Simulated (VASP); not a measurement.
These are PBE GGA with D4 dispersion, VASP's PBE PAW potentials (set 64) (plane waves; VASP) values and carry that method's errors.

VASP ran on this input.

File POSCAR:
```
Co
1
    1.2348546179    -2.1388311632     0.0000000000
    1.2348546179     2.1388311632     0.0000000000
    0.0000000000     0.0000000000     3.9882136675
Co
2
Direct
  0.3333330000   0.6666670000   0.2500000000
  0.6666670000   0.3333330000   0.7500000000
```

File KPOINTS:
```
k-points along high-symmetry lines
10
Line-mode
Reciprocal
  0.000000   0.000000   0.000000 ! GAMMA
 -0.000000   0.500000   0.000000 ! M

 -0.000000   0.500000   0.000000 ! M
 -0.333333   0.666667   0.000000 ! K

 -0.333333   0.666667   0.000000 ! K
  0.000000   0.000000   0.000000 ! GAMMA

  0.000000   0.000000   0.000000 ! GAMMA
  0.000000   0.000000   0.500000 ! A

  0.000000   0.000000   0.500000 ! A
 -0.000000   0.500000   0.500000 ! L

 -0.000000   0.500000   0.500000 ! L
 -0.333333   0.666667   0.500000 ! H

 -0.333333   0.666667   0.500000 ! H
  0.000000   0.000000   0.500000 ! A

 -0.000000   0.500000   0.500000 ! L
 -0.000000   0.500000   0.000000 ! M

 -0.333333   0.666667   0.500000 ! H
 -0.333333   0.666667   0.000000 ! K
```

INCAR:
```
SYSTEM=Co
PREC=Accurate; ENCUT=520; LREAL=.FALSE.
LASPH=.TRUE.; ICHARG=11
EDIFF=1E-7; NELM=100; ALGO=Normal
LMAXMIX=4
ISMEAR=0; SIGMA=0.05
GGA=PE; IVDW=13
ISPIN=2; MAGMOM=2*1.6
LWAVE=.FALSE.; LCHARG=.FALSE.; LORBIT=11
```

POTCAR, in this order: Co (PBE.64 set). Program: vasp_std. Read from the step before: CHGCAR.

Output of the run:

OSZICAR:
```
       N       E                     dE             d eps       ncg     rms          rms(c)
DAV:   1     0.782433717017E+02    0.78243E+02   -0.85465E+03  5504   0.163E+03
DAV:   2    -0.120919822500E+02   -0.90335E+02   -0.83815E+02  5400   0.253E+02
DAV:   3    -0.142289060490E+02   -0.21369E+01   -0.20908E+01  6709   0.541E+01
DAV:   4    -0.142640981825E+02   -0.35192E-01   -0.35186E-01  8088   0.519E+00
DAV:   5    -0.142642872801E+02   -0.18910E-03   -0.18910E-03  6723   0.409E-01
DAV:   6    -0.142642941296E+02   -0.68495E-05   -0.68492E-05  8203   0.480E-02
DAV:   7    -0.142642941597E+02   -0.30190E-07   -0.29477E-07  5794   0.421E-03
   1 F= -.15144485E+02 E0= -.15142956E+02  d E =-.305834E-02  mag=     3.1411
```

### OUTCAR
```



 magnetization (x)

# of ion       s       p       d       tot
------------------------------------------
    1       -0.014  -0.054   1.693   1.625
    2       -0.014  -0.054   1.693   1.625
--------------------------------------------------
tot         -0.029  -0.108   3.387   3.250
```
(Selected blocks of OUTCAR.)

**OUTCAR**
```
 val. band max:       10.5239623391   @ k =   0.0000   0.3333   0.5000

 cond. band min:      10.5472764538   @ k =   0.0000   0.0000   0.0000



 spin component 1

 k-point     1 :       0.0000    0.0000    0.0000
  band No.  band energies     occupation
      1       1.6029      1.00000
      2       5.4204      1.00000
      3       8.0445      1.00000
      4       8.0589      1.00000
      5       8.0589      1.00000
      6       8.3883      1.00000
      7       8.3883      1.00000
      8       8.7457      1.00000
      9       8.7457      1.00000
     10       9.9020      1.00000
     11       9.9020      1.00000
     12      10.6129      0.02626
     13      17.3305      0.00000
     14      32.8931      0.00000
     15      35.7576      0.00000

 k-point     2 :       0.0000    0.0556    0.0000
  band No.  band energies     occupation
      1       1.7139      1.00000
      2       5.4882      1.00000
      3       7.9006      1.00000
      4       8.1118      1.00000
      5       8.1876      1.00000
      6       8.3622      1.00000
      7       8.4351      1.00000
      8       8.6880      1.00000
      9       8.7116      1.00000
     10       9.3842      1.00000
     11       9.9169      1.00000
     12      11.2621      0.00000
     13      17.3481      0.00000
     14      32.1415      0.00000
     15      34.0451      0.00000

 k-point     3 :       0.0000    0.1111    0.0000
  band No.  band energies     occupation
      1       2.0417      1.00000
      2       5.6771      1.00000
      3       7.7203      1.00000
      4       8.2558      1.00000
      5       8.2666      1.00000
      6       8.3725      1.00000
      7       8.3923      1.00000
      8       8.5715      1.00000
      9       8.6189      1.00000
     10       8.8997      1.00000
     11       9.9548      1.00000
     12      12.2652      0.00000
     13      17.4052      0.00000
     14      29.9044      0.00000
...
```

The density is held fixed in this step, so its total energy and stress have no physical meaning. The site moments in OUTCAR are summed over the k-points of the band path only, so they aren't those of the self-consistent ground state. Co is a metal: the "val. band max" and "cond. band min" are just the sampled levels next to the Fermi level, not the edges of a gap.

The compound is Co in the hcp structure. It was relaxed first, which changed the volume by -5 %.
